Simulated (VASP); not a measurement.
Output of a VASP run:

### OUTCAR
```
 ion  position               nearest neighbor table
   1  0.250  0.250  0.250-   3 2.43   3 2.43   3 2.43   3 2.43
   2  0.750  0.750  0.750-   3 2.43   3 2.43   3 2.43   3 2.43
   3  0.000  0.000  0.000-   2 2.43   1 2.43   2 2.43   1 2.43   2 2.43   2 2.43   1 2.43   1 2.43
  LATTYP: Found a face centered cubic cell.
 ALAT       =     5.6205769124
 Subroutine PRICEL returns:
 Original cell was already a primitive cell.
 Subroutine GETGRP returns: Found 48 space group operations
The static configuration has the point symmetry O_h .
The dynamic configuration has the point symmetry O_h .
 Subroutine INISYM returns: Found 48 space group operations
 Subroutine IBZKPT returns following result:
 Found     20 irreducible k-points:

 Following reciprocal coordinates:
            Coordinates               Weight
  0.000000  0.000000  0.000000      1.000000
  0.142857  0.000000  0.000000      8.000000
  0.285714  0.000000  0.000000      8.000000
  0.428571  0.000000  0.000000      8.000000
  0.142857  0.142857  0.000000      6.000000
  0.285714  0.142857  0.000000     24.000000
  0.428571  0.142857  0.000000     24.000000
 -0.428571  0.142857  0.000000     24.000000
 -0.285714  0.142857  0.000000     24.000000
 -0.142857  0.142857  0.000000     12.000000
  0.285714  0.285714  0.000000      6.000000
  0.428571  0.285714  0.000000     24.000000
 -0.428571  0.285714  0.000000     24.000000
 -0.285714  0.285714  0.000000     12.000000
  0.428571  0.428571  0.000000      6.000000
 -0.428571  0.428571  0.000000     12.000000
  0.428571  0.285714  0.142857     24.000000
 -0.428571  0.285714  0.142857     48.000000
 -0.428571  0.428571  0.142857     24.000000
 -0.285714  0.428571  0.142857     24.000000
   k-points           NKPTS =     20   k-points in BZ     NKDIM =     20   number of bands    NBANDS=     14
   number of dos      NEDOS =    301   number of ions     NIONS =      3
   total plane-waves  NPLWV =  27000
   dimension x,y,z NGX =    30 NGY =   30 NGZ =   30
   dimension x,y,z NGXF=    60 NGYF=   60 NGZF=   60
   ions per type =               2   1
   PREC   = accura    normal or accurate (medium, high low for compatibility)
   ISTART =      0    job   : 0-new  1-cont  2-samecut
   ICHARG =      2    charge: 1-file 2-atom 10-const
   ISPIN  =      1    spin polarized calculation?
   LNONCOLLINEAR =      F non collinear calculations
   LSORBIT =      F    spin-orbit coupling
   INIWAV =      1    electr: 0-lowe 1-rand  2-diag
   ENCUT  =  500.0 eV  36.75 Ry    6.06 a.u.   7.25  7.25  7.25*2*pi/ulx,y,z
   NELM   =    100;   NELMIN=  2; NELMDL= -5     # of ELM steps
   EDIFF  = 0.1E-05   stopping-criterion for ELM
   LREAL  =      F    real-space projection
   NLSPLINE    = F    spline interpolate recip. space projectors
   LMAXMIX     =    2 max onsite mixed and CHGCAR
   VOSKOWN=      0    Vosko Wilk Nusair interpolation
   EDIFFG = -.2E-01   stopping-criterion for IOM
   NSW    =     40    number of steps for IOM
   NBLOCK =      1;   KBLOCK =     40    inner block; outer block
   IBRION =      2    ionic relax: 0-MD 1-quasi-New 2-CG
   NFREE  =      1    steps in history (QN), initial steepest desc. (CG)
   ISIF   =      3    stress and relaxation
   ISYM   =      2    0-nonsym 1-usesym 2-fastsym
   TEIN   =    0.0    initial temperature
   TEBEG  =    0.0;   TEEND  =   0.0 temperature during run
   SMASS  =  -3.00    Nose mass-parameter (am)
   PSTRESS=  300.0 pullay stress
   NELECT =      20.0000    total number of electrons
   EFERMI =   0.00;   METHOD = LEGACY
   ISMEAR =     0;   SIGMA  =   0.05  broadening in eV -4-tet -1-fermi 0-gaus
   IALGO  =     38    algorithm
   LDIAG  =      T    sub-space diagonalisation (order eigenvalues)
   IMIX   =      4    mixing-type and parameters
     AMIX     =   0.40;   BMIX     =  1.00
     AMIX_MAG =   1.60;   BMIX_MAG =  1.00
     AMIN     =   0.10
   GGA     = CA    functional components
   VOSKOWN =     0    Vosko Wilk Nusair interpolation
   LHFCALC =     F    Hartree Fock is set to
...
```

### OSZICAR
```
       N       E                     dE             d eps       ncg     rms          rms(c)
DAV:   1     0.148226439485E+03    0.14823E+03   -0.11030E+04   560   0.167E+03
DAV:   2    -0.118228317433E+01   -0.14941E+03   -0.14674E+03   590   0.385E+02
DAV:   3    -0.104078968051E+02   -0.92256E+01   -0.92032E+01   728   0.950E+01
DAV:   4    -0.105317202368E+02   -0.12382E+00   -0.12376E+00   674   0.119E+01
DAV:   5    -0.105342629756E+02   -0.25427E-02   -0.25427E-02   698   0.161E+00    0.476E+00
DAV:   6    -0.965805360278E+01    0.87621E+00   -0.16866E+00   774   0.953E+00    0.433E+00
DAV:   7    -0.954882946910E+01    0.10922E+00   -0.32603E-01   650   0.369E+00    0.259E+00
DAV:   8    -0.953974983078E+01    0.90796E-02   -0.12955E-02   704   0.154E+00    0.184E-01
DAV:   9    -0.953962154383E+01    0.12829E-03   -0.21539E-03   834   0.755E-01    0.135E-01
DAV:  10    -0.953960657910E+01    0.14965E-04   -0.46373E-04   632   0.164E-01    0.458E-02
DAV:  11    -0.953959549671E+01    0.11082E-04   -0.47218E-05   650   0.876E-02    0.311E-02
DAV:  12    -0.953959516236E+01    0.33435E-06   -0.41092E-06   704   0.131E-02
   1 F= -.12278280E+01 E0= -.12278280E+01  d E =-.122783E+01
```

OUTCAR:
```
------------------------ aborting loop because EDIFF is reached ----------------------------------------
  FORCE on cell =-STRESS in cart. coord.  units (eV):
  Direction    XX          YY          ZZ          XY          YZ          ZX
  --------------------------------------------------------------------------------------
  Total        8.2651642      8.2651642      8.2651642     -0.0000000      0.0000000      0.0000000
  in kB      298.3179419    298.3179419    298.3179419     -0.0000000      0.0000000      0.0000000
  external PRESSURE =      -1.6820581 kB  Pullay stress =     300.0000000 kB
  volume of cell :       44.39
      direct lattice vectors                 reciprocal lattice vectors
     0.000000000  2.810288456  2.810288456    -0.177917679  0.177917679  0.177917679
     2.810288456  0.000000000  2.810288456     0.177917679 -0.177917679  0.177917679
     2.810288456  2.810288456  0.000000000     0.177917679  0.177917679 -0.177917679
 POSITION                                       TOTAL-FORCE (eV/Angst)
 -----------------------------------------------------------------------------------
      1.40514      1.40514      1.40514        -0.000000     -0.000000     -0.000000
      4.21543      4.21543      4.21543         0.000000      0.000000      0.000000
      0.00000      0.00000      0.00000         0.000000      0.000000     -0.000000
 -----------------------------------------------------------------------------------
    total drift:                                0.000000     -0.000000      0.000000
  FREE ENERGIE OF THE ION-ELECTRON SYSTEM (eV)
  ---------------------------------------------------
  free  energy   TOTEN  =        -9.5395951624 eV

  energy  without entropy=       -9.5395951624  energy(sigma->0) =       -9.53959516
  enthalpy is  TOTEN    =        -1.2278280479 eV   P V=        8.3117671145

 reached required accuracy - stopping structural energy minimisation
```
(Selected blocks of OUTCAR.)

### POSCAR
```
Na2S
1
    0.0000000000     2.8102884562     2.8102884562
    2.8102884562     0.0000000000     2.8102884562
    2.8102884562     2.8102884562     0.0000000000
Na S
2 1
Direct
  0.2500000000   0.2500000000   0.2500000000
  0.7500000000   0.7500000000   0.7500000000
  0.0000000000   0.0000000000   0.0000000000
```

Question: Reconstruct the remaining input files.

Answer: One answer among several that fit: the input of the run itself, LDA (Ceperley-Alder, Perdew-Zunger), plane waves, VASP's LDA PAW potentials (set 64).

**KPOINTS**
```
Automatic mesh
0
Gamma
7 7 7
0 0 0
```

INCAR:
```
LREAL = .False.   # projection in real space or not
ALGO = Normal   # blocked Davidson
ISMEAR = 0   # Gaussian
NELM = 100   # most electronic steps
EDIFF = 1E-6   # SCF stop (eV)
PSTRESS = 300   # kbar
IBRION = 2   # conjugate gradients
NSW = 40
ENCUT = 500   # plane-wave cut-off (eV)
ISIF = 3
LASPH = .True.
EDIFFG = -0.02
LWAVE = .False.
SIGMA = 0.05   # width (eV)
LCHARG = .False.
PREC = Accurate
SYSTEM = Na2S
```

POTCAR, in this order: Na_pv S (LDA.64 set). Program: vasp_std.

The compound is Na2S in the antifluorite structure. It was relaxed first under an external pressure of 30 GPa.
